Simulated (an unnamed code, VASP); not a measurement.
# BaFe2S3: VASP beside the unnamed code

Wanted: the spread between two codes on one cell, functional and k mesh. The cell is taken from a series of VASP runs on this material, whose earlier steps may have relaxed, scaled or displaced it; both programs get it as it stands.

Program: the unnamed code. Level of theory: plane waves, with VASP 6.6.1 beside it; single point at r2SCAN with rVV10 and band structure at r2SCAN with rVV10. Results are calculated unless marked as measured.

In doubt: warnings of the run leave room for a lower electronic state, so energies may not be the lowest and differences between runs may mislead; on Fe and Co compounds r2SCAN can change the orbital order between nearby geometries, unless the shell is half filled, which bears on forces and vibrations.

## 1. Starting point

It takes space group Cmcm (No. 63, orthorhombic). The conventional cell has a = 8.782 Å, b = 11.314 Å, c = 5.312 Å, α = 90.00°, β = 90.00°, γ = 90.00°. Nearest to Ba lie 10 S at 3.32 to 3.88 Å. Fe has 4 S at 2.28 to 2.35 Å and 1 Fe at 2.49 Å nearest. S has 2 Fe at 2.28 Å and 4 Ba at 3.32 to 3.88 Å nearest. Nearest to S lie 4 Fe at 2.35 Å and 2 Ba at 3.37 Å. Farther neighbours and most contacts between anions are not listed.

## 2. The unnamed code: single point, r2SCAN with rVV10

The unnamed code runs on its default PAW (the set named soft_2) files.

A single point gives forces, pressure and levels at one fixed geometry, so differences don't come from the geometry; what else differs is listed under the comparison.

input.yaml reads:

```yaml
crystal:
  lattice:
    - [4.39112391, -5.65676014, 0.0]
    - [4.39112391, 5.65676014, 0.0]
    - [0.0, 0.0, 5.31188365]
  atoms:
    - { symbol: Ba, position: [0.31517261, 0.68482739, 0.25] }
    - { symbol: Ba, position: [0.68482739, 0.31517261, 0.75] }
    - { symbol: Fe, position: [0.8581545, 0.8581545, 0.0], spin: 3.0 }
    - { symbol: Fe, position: [0.1418455, 0.1418455, 0.5], spin: 3.0 }
    - { symbol: Fe, position: [0.1418455, 0.1418455, 0.0], spin: 3.0 }
    - { symbol: Fe, position: [0.8581545, 0.8581545, 0.5], spin: 3.0 }
    - { symbol: S, position: [0.82700459, 0.59258423, 0.25] }
    - { symbol: S, position: [0.17299541, 0.40741577, 0.75] }
    - { symbol: S, position: [0.59258423, 0.82700459, 0.75] }
    - { symbol: S, position: [0.40741577, 0.17299541, 0.25] }
    - { symbol: S, position: [0.86873081, 0.13126919, 0.25] }
    - { symbol: S, position: [0.13126919, 0.86873081, 0.75] }
hamiltonian:
  xc: r2scan
  pseudopotentials: { kind: paw }
  dispersion: rvv10
magnetization:
  spin_polarized: true
kpoints:
  mp_grid: { grid: [3, 3, 4] }
scf:
  occupations: { method: gaussian, width: 0.05 }
  n_extra_bands: 15
output:
  forces: true
  stress: true
  eigenvalues: true
```

The run is started by

```console
$ dft run input.yaml --threads 4 --pin off --max-ram 9216MiB --backend cpu --events-out ev --progress --plain --runs-dir out
```

Numbers of over 12 decimals in the logs are rounded to 6 here.

The program printed:

```text
Warning: the band count 75 (scf.n_extra_bands) hosts the net moment |M| = 12.0000 μB (N_el = 120) but caps the reachable moment at 2·n_bands − N_el = 30.0000 μB, below the 80 bands that the automatic rule leaves for it — a moment growing past the seed, or the majority channel's smearing tail, pins there with fewer empty majority states than that count leaves; raise or omit scf.n_extra_bands unless the cap is intended
scf.n_extra_bands = 15 over 60 filled bands (N_el = 120.0): the run solves 75 bands
Engine: dft, aarch64-unknown-linux-gnu
Pseudopotentials: kind: paw
Pseudopotential: Ba, paw, valence charge 10, recommended cutoff 500 eV (meta_gga), Ba.paw
Pseudopotential: Fe, paw, valence charge 16, recommended cutoff 500 eV (meta_gga), Fe.paw
Pseudopotential: S, paw, valence charge 6, recommended cutoff 500 eV (meta_gga), S.paw
Functional definition: r2SCAN+rVV10
  parameter k0 = 0.174
  parameter k1 = 0.065
  parameter a1 = 4.9479
  exchange = r2scan_x(k0 = k0, k1 = k1, a1 = a1)
  correlation = r2scan_c + rvv10(11.95, 0.0093)
Crystal: 12 atoms, lattice volume = 263.889 Å³
Basis set: ecut = 500 eV, 6687 PW (Γ), exchange–correlation on 240×240×180 points (64 copies of the dense FFT grid, shifted against one another)
Bands: 75, of which v1, the nominal top of the filled ones, is band 60 counted from 1 (59 counted from 0)
Symmetry: 8 space group operations
Space group: Cmcm (ITA 63), of the structure as read, at distance tolerance 6.4e-5 Å
Magnetic group: BNS 63.457 (UNI 555), of the structure as read, at distance tolerance 6.4e-5 Å
k-points: 12 of 36
Non-local potential: Ba, projectors of the file, l = 0: 3, l = 1: 2, l = 2: 2, l = 3: 2
Non-local potential: Fe, projectors of the file, l = 0: 3, l = 1: 2, l = 2: 3, l = 3: 1
Non-local potential: S, projectors of the file, l = 0: 2, l = 1: 2, l = 2: 2
PAW form: soft (Blöchl's): semilocal exchange-correlation on the pseudo side does not see the compensation charge
rVV10 density: all electrons in the spheres
PAW frozen core: Ba, regenerated for the run's functional (the file was generated under x = pbe(κ = 0.804, μ = 0.219515), c = pbe(β = 0.066725))
PAW frozen core: Fe, regenerated for the run's functional (the file was generated under x = pbe(κ = 0.804, μ = 0.219515), c = pbe(β = 0.066725))
PAW frozen core: S, regenerated for the run's functional (the file was generated under x = pbe(κ = 0.804, μ = 0.219515), c = pbe(β = 0.066725))
PAW one-centre angular grid: Ba, 302 points (default); XC on 160 Gauss nodes
PAW one-centre angular grid: Fe, 590 points (default); XC on 160 Gauss nodes
PAW one-centre angular grid: S, 302 points (default); XC on 160 Gauss nodes
Initial density: superposition of atomic densities (chi_scale 0.1, normalization cell, long waves kept (reshape's long-wave potential 0.05 eV rms))
Starting moments: Σ|m| = 12 μB on 4 of 12 sites
Initial wavefunctions: pseudopotential atomic-orbital guess
Functional: x = r2scan, c = r2scan + rvv10(b = 11.95, C = 0.0093); τ floored in thin density (d = 2e-4 eV/Å³)
SCF iter   1: F=—  HF=-35307.241300 eV  |F-HF|=—  |Δ(HF+E_count)|=         —  Δρ=4.05e-2 (↑2.83e-2 ↓4.05e-2)  dr2=4.36e0  dr2_τ=4.90e-2  dr2_m=2.37e0  M=14.497 μB ∫|m|=14.579 μB  β_m=1.00  ethr=3.10e-3  ⟨swp⟩=7.8  Hψ=7861  notcnv=0  defer=4
Mixer restart at iter 1: flushing history
preconditioner: auto → Resta (q_TF=auto, 2.392 Å⁻¹)  ε∞=6.9  [insulator: Δε(μ)=0.102 eV  Ē_g=8.648 eV  σ=0.050 eV  W_gap=0.51  n_scr=58 (ndim 8)  ℏωp=21.0 eV  f_vac=0.000  D(μ)=2.04/eV (n_scr^D=6)  ε∞_Penn≈6.9]
spin=Collinear: Resta preconditioning applied to the charge; magnetization (m = ρ↑ − ρ↓) channel mixes plain (no charge-response kernel on spin).
SCF iter   2: F=—  HF=-35307.803894 eV  |F-HF|=—  |Δ(HF+E_count)|=   5.63e-1  Δρ=1.29e-2 (↑1.12e-2 ↓1.29e-2)  dr2=2.06e0  dr2_τ=7.48e-3  dr2_m=3.79e-2  M=14.578 μB ∫|m|=14.807 μB  β_m=1.00  ethr=3.10e-3  ⟨swp⟩=2.5  Hψ=3963  notcnv=0  defer=110  κ⁻¹=1.0e0(r=1)
preconditioner: auto → Kerker (q_TF=auto, 2.392 Å⁻¹)  [metal: Δε(μ)=0.036 eV  Ē_g=8.761 eV  σ=0.050 eV  W_gap=0.37  n_scr=58 (ndim 8)  ℏωp=21.0 eV  f_vac=0.000  D(μ)=3.29/eV (n_scr^D=18)]
spin=Collinear: Kerker preconditioning applied to the charge; magnetization (m = ρ↑ − ρ↓) channel mixes plain (no charge-response kernel on spin).
SCF iter   3: F=—  HF=-35308.990945 eV  |F-HF|=—  |Δ(HF+E_count)|=    1.19e0  Δρ=8.32e-3 (↑8.32e-3 ↓8.01e-3)  dr2=1.02e0  dr2_τ=4.61e-3  dr2_m=2.06e-3  M=14.707 μB ∫|m|=15.030 μB  β_m=1.00  ethr=1.72e-3  ⟨swp⟩=2.6  Hψ=2132  notcnv=0  defer=110  κ⁻¹=5.7e-2(r=2)
SCF iter   4: F=—  HF=-35310.078313 eV  |F-HF|=—  |Δ(HF+E_count)|=    1.09e0  Δρ=3.53e-3 (↑3.53e-3 ↓3.35e-3)  dr2=2.12e-1  dr2_τ=1.03e-3  dr2_m=2.10e-3  M=14.997 μB ∫|m|=15.397 μB  β_m=1.00  ethr=8.49e-4  ⟨swp⟩=3.3  Hψ=3751  notcnv=0  defer=110  κ⁻¹=7.6e-3(r=3)
SCF iter   5: F=—  HF=-35309.990420 eV  |F-HF|=—  |Δ(HF+E_count)|=         —  Δρ=2.22e-3 (↑2.01e-3 ↓2.22e-3)  dr2=5.52e-2  dr2_τ=7.12e-4  dr2_m=1.25e-3  M=15.052 μB ∫|m|=15.439 μB  β_m=1.00  ethr=1.76e-4  ⟨swp⟩=3.1  Hψ=3952  notcnv=0  defer=109
Mixer restart at iter 5: flushing history
[...]
SCF iter  12: F=—  HF=-35310.071887 eV  |F-HF|=—  |Δ(HF+E_count)|=   3.09e-6  Δρ=4.13e-5 (↑2.95e-5 ↓4.13e-5)  dr2=1.99e-5  dr2_τ=1.62e-7  dr2_m=5.73e-7  M=15.053 μB ∫|m|=15.427 μB  β_m=1.00  ethr=1.03e-7  ⟨swp⟩=2.0  Hψ=3240  notcnv=0  defer=109  κ⁻¹=1.0e-4(r=7)
SCF iter  13: F=—  HF=-35310.071886 eV  |F-HF|=—  |Δ(HF+E_count)|=   9.22e-7  Δρ=2.60e-5 (↑2.24e-5 ↓2.60e-5)  dr2=7.45e-6  dr2_τ=5.04e-8  dr2_m=6.93e-8  M=15.053 μB ∫|m|=15.428 μB  β_m=1.00  ethr=1.66e-8  ⟨swp⟩=2.0  Hψ=2540  notcnv=0  defer=109  κ⁻¹=6.0e-5(r=8)
SCF iter  14: F=—  HF=-35310.071890 eV  |F-HF|=—  |Δ(HF+E_count)|=   3.33e-6  Δρ=1.50e-5 (↑1.50e-5 ↓1.28e-5)  dr2=2.49e-6  dr2_τ=1.88e-8  dr2_m=5.95e-8  M=15.053 μB ∫|m|=15.428 μB  β_m=1.00  ethr=6.21e-9  ⟨swp⟩=2.0  Hψ=2518  notcnv=0  defer=109  κ⁻¹=2.1e-5(r=8)
SCF iter  15: F=—  HF=-35310.071893 eV  |F-HF|=—  |Δ(HF+E_count)|=   3.65e-6  Δρ=8.46e-6 (↑7.60e-6 ↓8.46e-6)  dr2=1.19e-6  dr2_τ=3.50e-9  dr2_m=5.20e-9  M=15.053 μB ∫|m|=15.428 μB  β_m=1.00  ethr=2.08e-9  ⟨swp⟩=2.2  Hψ=3137  notcnv=0  defer=109  κ⁻¹=9.1e-6(r=8)
SCF iter  16: F=—  HF=-35310.071893 eV  |F-HF|=—  |Δ(HF+E_count)|=   4.50e-7  Δρ=4.27e-6 (↑3.86e-6 ↓4.27e-6)  dr2=2.83e-7  dr2_τ=1.40e-9  dr2_m=1.09e-8  M=15.053 μB ∫|m|=15.428 μB  β_m=1.00  ethr=9.92e-10  ⟨swp⟩=2.0  Hψ=2512  notcnv=0  defer=109  κ⁻¹=4.5e-5(r=8)
SCF iter  17: F=—  HF=-35310.071893 eV  |F-HF|=—  |Δ(HF+E_count)|=   6.47e-8  Δρ=3.92e-6 (↑3.80e-6 ↓3.92e-6)  dr2=1.36e-7  dr2_τ=1.00e-9  dr2_m=2.26e-9  M=15.053 μB ∫|m|=15.428 μB  β_m=1.00  ethr=2.36e-10  ⟨swp⟩=2.0  Hψ=2803  notcnv=0  defer=109  κ⁻¹=9.5e-6(r=8)
SCF iter  18: F=—  HF=-35310.071893 eV  |F-HF|=—  |Δ(HF+E_count)|=   1.60e-7  Δρ=2.50e-6 (↑2.31e-6 ↓2.50e-6)  dr2=5.94e-8  dr2_τ=3.41e-10  dr2_m=5.97e-10  M=15.053 μB ∫|m|=15.428 μB  β_m=1.00  ethr=1.13e-10  ⟨swp⟩=2.0  Hψ=2507  notcnv=0  defer=109  κ⁻¹=5.3e-5(r=8)
SCF iter  19: F=-35310.071893 eV  HF=-35310.071893 eV  |F-HF|=6.64e-9  |Δ(HF+E_count)|=   6.68e-8  Δρ=1.55e-6 (↑1.18e-6 ↓1.55e-6)  dr2=2.57e-8  dr2_τ=1.69e-10  dr2_m=5.04e-10  M=15.053 μB ∫|m|=15.428 μB  ethr=4.95e-11  ⟨swp⟩=10.2  Hψ=8439  notcnv=0
SCF 1 converged in 19 iterations: F = -35310.071893 eV  dr2 = 2.57e-8
  greatest PAW one-centre occupation: 1.006 electrons in one spin orbital (limit 2), on the Fe atom at site 5 (counted from 0), in its partial waves of l = 1
WARN: an SCF from antiferromagnetic starting moments (0.00, 0.00, 3.26, -3.26, -3.26, 3.26, 0.00, 0.00, 0.00, 0.00, 0.00, 0.00 Bohr magnetons, atom by atom) was not made, by what the run has read of turns of its moments that order reads lower: the deck asks for what bars it, or types moments that do (magnetization.spin_polarized, in the input reference, names some of the keys), or the run goes by scf.lower_state_search: light, the default, which as a rule tries one only behind a close that has lost an order of both signs, or on which an open d or half-filled 4f shell of a PAW file has lost a moment that was set nearer to Hund's than to what is left; [rest of the remark cut]
this state was not tested for a lower state beside it, because the mixer in use, unlike msr1, does not test its closes by its own steps (another_mixer; see scf.mixing.algorithm and scf.lower_state_search)
SCF converged after 19 iterations
Magnetization: 15.0527 μB (67.5263 up, 52.4737 down)
Absolute magnetization: 15.4277 μB (∫|ρ↑−ρ↓|, with the PAW one-centre terms)
Spin contamination: 0.2389 ħ² per cell (⟨S²⟩ above its minimum at these occupations)
Per-site moments (μB) at R_I (Å): [(0.027672, 1.370215), (0.027672, 1.370215), (3.184484, 0.942414), (3.184484, 0.942414), (3.184484, 0.942414), (3.184484, 0.942414), (0.175962, 0.942414), (0.175962, 0.942414), (0.175962, 0.942414), (0.175962, 0.942414), (0.159198, 0.969235), (0.159198, 0.969235)]
Free energy (F): -35310.071893 eV
Harris-Foulkes:  -35310.071893 eV  (|F-HF|=6.64e-9)
Internal energy: -35310.068865 eV  (E = F + TS)
E sigma→0 (E₀):  -35310.070379 eV
Entropy (-TS):   -0.003028 eV (-0.252 meV/atom)
Fermi energy:    8.489650 eV
--- Per-component energies (eV) ---
  E_band       = -1658.797411
  E_kinetic    = 2357.710829
  E_local      = -18249.224078  (includes V_loc(G=0)·N_el)
  E_nonlocal   = 1190.491976
  E_hartree    = 7937.778226
  E_xc         = -1302.431570
  E_vxc        = -1525.248852  (∫ρ·V_xc dr)
  E_paw        = -19683.271741  (= ΣΔE_a)
  E_vpaw       = -1396.502740  (= ΣTr[D̂ρ^β])
  E_aug_tail   = 0.000672  (compensation charges beyond the density's cutoff)
  E_vtau       = 88.424671  (kinetic-family band-sum trace: ∫τ·v_τ [+ j·A + Jᵃ·Aᵃ] dr)
  E_ewald      = -7559.447510
  E_core_change = -1.675668  (= ΣΔE_core)
  E_smearing   = -0.003028  (= −TS)
  E_closure    = 0.000000  (closes the sum)
  Σ components = -35310.071893   (vs F -35310.071893, Δ=0.00e0)
--- Forces (eV/Å), atoms counted from 1 ---
  atom   1  Ba     0.00000000     0.02081389     0.00000000
  atom   2  Ba    -0.00000000    -0.02081389     0.00000000
  atom   3  Fe     0.02024858     0.00000000     0.00000000
  atom   4  Fe    -0.02024858     0.00000000     0.00000000
  atom   5  Fe    -0.02024858    -0.00000000    -0.00000000
  atom   6  Fe     0.02024858    -0.00000000     0.00000000
  atom   7  S     -0.02747454    -0.02332233     0.00000000
  atom   8  S      0.02747454     0.02332233     0.00000000
  atom   9  S     -0.02747454     0.02332233     0.00000000
  atom  10  S      0.02747454    -0.02332233     0.00000000
  atom  11  S     -0.00000000     0.04853217     0.00000000
  atom  12  S      0.00000000    -0.04853217     0.00000000
  max |Σ_I F_I| component: 6.94e-18 eV/Å
--- Stress (GPa, compression-positive) ---
       -0.246412       0.000000      -0.000000
        0.000000      -0.163301       0.000000
       -0.000000       0.000000      -0.365152
  P = ⅓ Tr σ = -0.2583 GPa (-2.583 kbar)
--- Band table (eV; the first three rows and the last of 24) ---
  k-point 0 ↑: bands = [... 56 lower, 6.1580, 6.3214, 6.5375, 6.8929, 6.8931, 7.0422, 7.2487, 7.5391, ... 11 higher]
  k-point 1 ↑: bands = [... 56 lower, 6.2351, 6.6191, 6.6262, 7.2184, 7.3637, 7.4655, 7.5429, 7.5576, ... 11 higher]
  k-point 2 ↑: bands = [... 56 lower, 6.5380, 6.5380, 7.1343, 7.1343, 7.4811, 7.4811, 7.9863, 7.9863, ... 11 higher]
  k-point 11 ↓: bands = [... 56 lower, 9.7706, 9.7706, 10.2779, 10.2779, 10.5728, 10.5728, 10.6269, 10.6269, ... 11 higher]
```

Wall time 55 s (4 threads of Arm Neoverse V1, shared host); peak memory 1.9 GiB.

The column dr2 measures how far the density is from self-consistency, as an energy; F and HF (Harris–Foulkes) agree once it is small.

The run ends at a pressure of -0.26 GPa, with forces up to 0.049 eV/Å.

(Part 1 of 3 ends here.)

[Lines on the potential files, build, host, timing and source positions are cut from VASP's logs without a mark.]

[Logs are printed without paths, hosts, clocks, repeated set-up lines and the standing remarks that a program may print on its own settings, such as how far it seeks lower states.]

[Hosts, paths, dates, database ids (printed as entryN), source tags and the programs' standing remarks are cut or masked in the printed files.]
